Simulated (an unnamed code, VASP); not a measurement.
# TiSe2 (1T-TiSe2 monolayer): VASP beside the unnamed code, part 2 of 2

Aim: how closely do two programs agree when they are given the same cell, functional and k mesh?

VASP 6.6.1 and the unnamed code.

So far: Starting point; VASP: band structure, PBE with D3(BJ), spin-orbit coupling.

### Step 3. The unnamed code: band structure, PBE with D3(BJ), spin-orbit coupling

Level of this step: the unnamed code beside VASP: Kohn-Sham DFT, plane waves, PBE with D3(BJ), spin-orbit coupling (unnamed code).

The unnamed code runs on its fully relativistic PAW (standard-fr) files.

The same cell, functional, mesh and smearing now go to the unnamed code, which takes its cutoff from its data sets.

Input file input.yaml:

```yaml
crystal:
  lattice:
    - [3.4617157883, 0.0, 0.0]
    - [-1.7308578941, 2.9979338133, 0.0]
    - [0.0, 0.0, 22.0]
  atoms:
    - { symbol: Ti, position: [0.0, 0.0, 0.5] }
    - { symbol: Se, position: [0.3333333333, 0.6666666667, 0.4284213843] }
    - { symbol: Se, position: [0.6666666667, 0.3333333333, 0.5715786157] }
hamiltonian:
  xc: pbe
  pseudopotentials: { kind: paw_fr }
  dispersion: d3bj
magnetization:
  noncollinear: true
  spin_orbit: true
kpoints:
  mp_grid: { grid: [12, 12, 1] }
  band_path:
    path:
      - [0.0, 0.0, 0.0]
      - [0.03846, 0.0, 0.0]
      - [0.07692, 0.0, 0.0]
      - [0.15385, 0.0, 0.0]
      - [0.19231, 0.0, 0.0]
      - [0.26923, 0.0, 0.0]
      - [0.30769, 0.0, 0.0]
      - [0.34615, 0.0, 0.0]
      - [0.42308, 0.0, 0.0]
      - [0.46154, 0.0, 0.0]
      - [0.5, 0.0, 0.0]
      - [0.48718, 0.02564, 0.0]
      - [0.47436, 0.05128, 0.0]
      - [0.44872, 0.10256, 0.0]
      - [0.4359, 0.12821, 0.0]
      - [0.41026, 0.17949, 0.0]
      - [0.39744, 0.20513, 0.0]
      - [0.37179, 0.25641, 0.0]
      - [0.35897, 0.28205, 0.0]
      - [0.34615, 0.30769, 0.0]
      - [0.33333, 0.33333, 0.0]
      - [0.30769, 0.30769, 0.0]
      - [0.25641, 0.25641, 0.0]
      - [0.23077, 0.23077, 0.0]
      - [0.20513, 0.20513, 0.0]
      - [0.15385, 0.15385, 0.0]
      - [0.12821, 0.12821, 0.0]
      - [0.07692, 0.07692, 0.0]
      - [0.05128, 0.05128, 0.0]
      - [0.0, 0.0, 0.0]
    npoints: 1
scf:
  occupations: { method: gaussian, width: 0.03 }
  n_extra_bands: 14
efield:
  axis: 3
  dipole_correction: true
  ramp_width: 0.04
output:
  forces: true
  eigenvalues: true
```

Run with:

```sh
$ dft run input.yaml --threads 4 --pin off --max-ram 9216MiB --backend cpu --events-out ev --progress --plain --runs-dir out
```

Numbers of over 12 decimals in the logs are rounded to 6 here.

The program printed:

```text
scf.n_extra_bands = 14 over 44 filled bands (N_el = 44.0): the run solves 58 bands
Engine: dft, aarch64-unknown-linux-gnu
Pseudopotentials: kind: paw_fr
Pseudopotential: Ti, paw_fr, valence charge 12, recommended cutoff 420 eV (normal), Ti.paw#standard-fr
Pseudopotential: Se, paw_fr, valence charge 16, recommended cutoff 420 eV (normal), Se.paw#standard-fr
Functional definition: PBE
  parameter kappa = 0.804
  parameter beta = 0.066725
  exchange = pbe_x(kappa = kappa, mu = beta*pi^2/3)
  correlation = pbe_c(beta = beta)
non-collinear run that drives no moment, with spin-orbit: no starting moment large enough to seed its density (crystal.atoms[].spin), no starting occupations that ask for one, no magnetisation constraint and no magnetic field, so the semilocal B_xc is pinned to zero
Crystal: 3 atoms, lattice volume = 228.316 Å³
Basis set: ecut = 420 eV, 4459 PW (Γ), exchange–correlation on 48×48×300 points (8 copies of the dense FFT grid, shifted against one another)
Bands: 58, of which v1, the nominal top of the filled ones, is band 44 counted from 1 (43 counted from 0)
Symmetry: 6 space group operations + 6 with time reversal
k-points: 19 of 144 (time reversal used)
Projection manifold: j_resolved (fully-relativistic pseudo-atomic orbitals)
Non-local potential: Ti, projectors of the file, l = 0: 3, l = 1: 4, l = 2: 6, l = 3: 2
Non-local potential: Se, projectors of the file, l = 0: 2, l = 1: 4, l = 2: 6, l = 3: 2
PAW form: soft (Blöchl's): semilocal exchange-correlation on the pseudo side does not see the compensation charge
PAW one-centre angular grid: Ti, 590 points (default); XC on 96 Gauss nodes
PAW one-centre angular grid: Se, 590 points (default); XC on 96 Gauss nodes
Initial density: superposition of atomic densities (neutral atoms: chi_scale 0, normalization atom)
Initial wavefunctions: pseudopotential atomic-orbital guess
Functional: x = pbe(κ = 0.804, μ = 0.219515), c = pbe(β = 0.066725)
SCF iter   1: F=—  HF=-13442.969773 eV  |F-HF|=—  |Δ(HF+E_count)|=         —  Δρ=2.50e-2  dr2=1.83e0  dr2_m=0.00e0 (ungated)  ethr=3.10e-3  |M|=0.00e0 ∫|m|=0.00e0 μB  |m|>n=0.0e0 m-floor=0.0e0 τ_xc=0.0e0  β_m=1.00  p=0.000 e·Å  D=9.30e-14 V/Å  ΔV_dip=-0.00 eV  dr2_dipole=3.51e-7  V_vac-E_F(+/−)=6.60/6.60 eV  ⟨swp⟩=10.3  Hψ=5666  notcnv=0  defer=26
efield: sawtooth ramp at fractional position 0.9800 (placed from the atoms, in the widest stretch of the axis that holds none; the zero of the levels goes with the place), width 0.0400; the density the first Hamiltonian is built on has a dipole p = 0.000 e·Å; the dipole correction subtracts the counter field D = 9.30e-14 V/Å, which shifts the + side's vacuum level by -0.00 eV against the − side's; the planar-averaged density in the ramp window peaks in size at 1.0e-6 e/Å³
preconditioner: auto → LDOS  [insulator: Δε(μ)=0.046 eV  Ē_g=8.905 eV  σ=0.030 eV  W_gap=0.58  n_scr=14 (ndim 8)  ℏωp=9.8 eV  f_vac=0.688  D(μ)=1.01/eV (n_scr^D=6)  ε∞_Penn≈2.2  β→1.0]
spin=Noncollinear: LDOS preconditioning applied to the charge; magnetization (m_x, m_y, m_z) channels mix plain (no charge-response kernel on spin).
SCF iter   2: F=—  HF=-13443.231165 eV  |F-HF|=—  |Δ(HF+E_count)|=   2.61e-1  Δρ=3.16e-2  dr2=2.92e0  dr2_m=0.00e0 (ungated)  ethr=3.10e-3  |M|=0.00e0 ∫|m|=0.00e0 μB  |m|>n=0.0e0 m-floor=0.0e0 τ_xc=0.0e0  β_m=0.66  p=0.000 e·Å  D=1.36e-4 V/Å  ΔV_dip=-0.00 eV  dr2_dipole=1.26e-6  V_vac-E_F(+/−)=4.44/4.44 eV  ⟨swp⟩=3.1  Hψ=2401  notcnv=0  defer=136
SCF iter   3: F=—  HF=-13442.502525 eV  |F-HF|=—  |Δ(HF+E_count)|=   7.29e-1  Δρ=2.78e-3  dr2=3.32e-2  dr2_m=0.00e0 (ungated)  ethr=3.10e-3  |M|=0.00e0 ∫|m|=0.00e0 μB  |m|>n=0.0e0 m-floor=0.0e0 τ_xc=0.0e0  β_m=0.77  p=0.000 e·Å  D=5.21e-5 V/Å  ΔV_dip=-0.00 eV  dr2_dipole=1.39e-7  V_vac-E_F(+/−)=5.23/5.23 eV  ⟨swp⟩=2.4  Hψ=1545  notcnv=0  defer=136
SCF iter   4: F=—  HF=-13442.499740 eV  |F-HF|=—  |Δ(HF+E_count)|=   2.78e-3  Δρ=1.30e-3  dr2=1.21e-2  dr2_m=0.00e0 (ungated)  ethr=7.55e-5  |M|=0.00e0 ∫|m|=0.00e0 μB  |m|>n=0.0e0 m-floor=0.0e0 τ_xc=0.0e0  β_m=0.68  p=-0.000 e·Å  D=-6.72e-5 V/Å  ΔV_dip=0.00 eV  dr2_dipole=1.46e-7  V_vac-E_F(+/−)=5.39/5.38 eV  ⟨swp⟩=3.8  Hψ=2264  notcnv=0  defer=136
SCF iter   5: F=—  HF=-13442.498171 eV  |F-HF|=—  |Δ(HF+E_count)|=   1.57e-3  Δρ=2.80e-4  dr2=1.07e-4  dr2_m=0.00e0 (ungated)  ethr=2.75e-5  |M|=0.00e0 ∫|m|=0.00e0 μB  |m|>n=0.0e0 m-floor=0.0e0 τ_xc=0.0e0  β_m=0.80  p=-0.000 e·Å  D=-8.98e-6 V/Å  ΔV_dip=0.00 eV  dr2_dipole=7.46e-9  V_vac-E_F(+/−)=5.28/5.28 eV  ⟨swp⟩=2.0  Hψ=1324  notcnv=0  defer=136
SCF iter   6: F=—  HF=-13442.498255 eV  |F-HF|=—  |Δ(HF+E_count)|=   8.41e-5  Δρ=5.17e-5  dr2=5.67e-6  dr2_m=0.00e0 (ungated)  ethr=2.43e-7  |M|=0.00e0 ∫|m|=0.00e0 μB  |m|>n=0.0e0 m-floor=0.0e0 τ_xc=0.0e0  β_m=0.79  p=-0.000 e·Å  D=-1.23e-5 V/Å  ΔV_dip=0.00 eV  dr2_dipole=6.03e-8  V_vac-E_F(+/−)=5.28/5.28 eV  ⟨swp⟩=2.4  Hψ=1393  notcnv=0  defer=132
SCF iter   7: F=—  HF=-13442.498273 eV  |F-HF|=—  |Δ(HF+E_count)|=   1.79e-5  Δρ=1.10e-5  dr2=9.02e-7  dr2_m=0.00e0 (ungated)  ethr=1.29e-8  |M|=0.00e0 ∫|m|=0.00e0 μB  |m|>n=0.0e0 m-floor=0.0e0 τ_xc=0.0e0  β_m=0.71  p=0.000 e·Å  D=2.59e-5 V/Å  ΔV_dip=-0.00 eV  dr2_dipole=1.07e-7  V_vac-E_F(+/−)=5.28/5.28 eV  ⟨swp⟩=2.2  Hψ=1875  notcnv=0  defer=132
SCF iter   8: F=—  HF=-13442.498273 eV  |F-HF|=—  |Δ(HF+E_count)|=   1.45e-7  Δρ=5.53e-6  dr2=2.26e-7  dr2_m=0.00e0 (ungated)  ethr=2.05e-9  |M|=0.00e0 ∫|m|=0.00e0 μB  |m|>n=0.0e0 m-floor=0.0e0 τ_xc=0.0e0  β_m=0.64  p=-0.000 e·Å  D=-1.44e-5 V/Å  ΔV_dip=0.00 eV  dr2_dipole=3.49e-8  V_vac-E_F(+/−)=5.28/5.28 eV  ⟨swp⟩=2.7  Hψ=1612  notcnv=0  defer=132
SCF iter   9: F=-13442.498273 eV  HF=-13442.498273 eV  |F-HF|=2.63e-8  |Δ(HF+E_count)|=   3.88e-8  Δρ=2.00e-6  dr2=9.41e-9  dr2_m=0.00e0 (ungated)  ethr=2.27e-10  |M|=0.00e0 ∫|m|=0.00e0 μB  |m|>n=0.0e0 m-floor=0.0e0 τ_xc=0.0e0  p=0.000 e·Å  D=1.13e-6 V/Å  ΔV_dip=-0.00 eV  dr2_dipole=4.24e-11  V_vac-E_F(+/−)=5.28/5.28 eV  ⟨swp⟩=16.7  Hψ=5547  notcnv=0
SCF 1 converged in 9 iterations: F = -13442.498273 eV  dr2 = 9.41e-9
  greatest PAW one-centre occupation: 0.999 electrons in one spin orbital (limit 2), on the Se atom at site 1 (counted from 0), in its partial waves of l = 2
NSCF: frozen V_eff on 30 k-points
efield: sawtooth ramp at fractional position 0.9800 (kept from the solve that this one continues, or follows in the run), width 0.0400; the density the first Hamiltonian is built on has a dipole p = 0.000 e·Å; the dipole correction subtracts the counter field D = 1.13e-6 V/Å, which shifts the + side's vacuum level by -0.00 eV against the − side's; the planar-averaged density in the ramp window peaks in size at 1.6e-6 e/Å³
SCF converged after 9 iterations
Magnetization: |M| = 0.0000 μB,  M = (+0.0000, +0.0000, +0.0000) μB
Absolute magnetization: 0.0000 μB (∫|m|)
  site 0: m = (+0.0000, +0.0000, +0.0000) μB, |m| = 0.0000 μB  (R = 1.05 Å)
  site 1: m = (+0.0000, +0.0000, +0.0000) μB, |m| = 0.0000 μB  (R = 1.05 Å)
  site 2: m = (+0.0000, +0.0000, +0.0000) μB, |m| = 0.0000 μB  (R = 1.05 Å)
Free energy (F): -13442.498273 eV
Harris-Foulkes:  -13442.498273 eV  (|F-HF|=2.63e-8)
Internal energy: -13442.497830 eV  (E = F + TS)
E sigma→0 (E₀):  -13442.498051 eV
Entropy (-TS):   -0.000443 eV (-0.148 meV/atom)
Fermi energy:    -1.043401 eV
Dipole field:    D = -0.000007 V/Å  (p = -0.000009 e·Å, saw-weighted, corrected)
Work function:   Φ+ = 5.2759 eV   Φ− = 5.2758 eV
Levels:          The Fermi level and band energies are counted from a zero that moves with the ramp; work functions are not
--- Per-component energies (eV) ---
  E_band       = -1389.256844
  E_kinetic    = 510.160484
  E_local      = -42738.362711  (includes V_loc(G=0)·N_el)
  E_nonlocal   = -1184.627155
  E_hartree    = 21037.365386
  E_xc         = -307.114552
  E_vxc        = -319.882142  (∫ρ·V_xc dr)
  E_paw        = -4869.868613  (= ΣΔE_a)
  E_vpaw       = 268.718951  (= ΣTr[D̂ρ^β])
  E_aug_tail   = -0.001076  (compensation charges beyond the density's cutoff)
  E_efield     = 0.000000  (sawtooth field / dipole correction)
  E_vefield    = 0.000000  (∫n·V_field dr)
  E_ewald      = 14110.880544
  E_disp       = -0.930137  (pairwise vdW)
  E_smearing   = -0.000443  (= −TS)
  E_closure    = 0.000000  (closes the sum)
  Σ components = -13442.498273   (vs F -13442.498273, Δ=0.00e0)
--- Forces (eV/Å), atoms counted from 1 ---
  atom   1  Ti     0.00000000     0.00000000    -0.00000153
  atom   2  Se    -0.00000000    -0.00000000    -0.01771161
  atom   3  Se     0.00000000     0.00000000     0.01771627
  max |Σ_I F_I| component: 3.13e-6 eV/Å
--- Band table (eV; the first three rows and the last of 19) ---
  k-point 0: bands = [... 40 lower, -0.5095, -0.5095, -0.4648, -0.4648, -0.4605, -0.4605, -0.2513, -0.2513, ... 10 higher]
  k-point 1: bands = [... 40 lower, -1.3166, -1.3166, -0.9371, -0.9371, -0.3799, -0.3799, 0.0591, 0.0591, ... 10 higher]
  k-point 2: bands = [... 40 lower, -2.0641, -2.0641, -1.4252, -1.4252, -0.5073, -0.5073, 0.3789, 0.3789, ... 10 higher]
  k-point 18: bands = [... 40 lower, -3.3602, -3.3602, -3.3386, -3.3386, 0.3268, 0.3268, 0.4859, 0.4859, ... 10 higher]
```

Wall time 40 s (4 threads of Arm Neoverse V1, shared host); peak memory 1.5 GiB.

### Step 4. Side by side

Known differences besides the PAW data sets themselves: spin-orbit coupling enters by fully relativistic files in the unnamed code and inside the spheres in VASP; the data sets hold 44 valence electrons in the unnamed code (fully relativistic PAW (standard-fr) files) and 16 in VASP; the cutoff is 420 eV in the unnamed code and 350 eV in VASP (PREC = Normal). Total energies have different zeros and are not compared.

At this near-relaxed geometry the largest component of a force difference is 25 meV/Å. Levels from 3 eV below to 2 eV above the Fermi level differ by 33 meV r.m.s. and 54 meV at most; each VASP level is matched to the nearest of the unnamed code, which flatters the figure a little.

### Step 5. Results

- r.m.s. difference of levels near the Fermi level (band structure, PBE with D3(BJ), spin-orbit coupling): 33 meV
- r.m.s. force difference (band structure, PBE with D3(BJ), spin-orbit coupling): 12 meV/Å

What this shows: The r.m.s. force difference is 12 meV/Å (band structure, PBE with D3(BJ), spin-orbit coupling), at about the 12 meV/Å picked in this series as the mark of a large difference. 1 further run on this material is not shown. Differences of this kind measure data sets and numerical settings, not the functional's error against experiment.

[Lines on the potential files, build, host, timing and source positions are cut from VASP's logs without a mark.]

[Logs are printed without paths, hosts, clocks, repeated set-up lines and the standing remarks that a program may print on its own settings, such as how far it seeks lower states.]

[Hosts, paths, dates, database ids (printed as entryN), source tags and the programs' standing remarks are cut or masked in the printed files.]
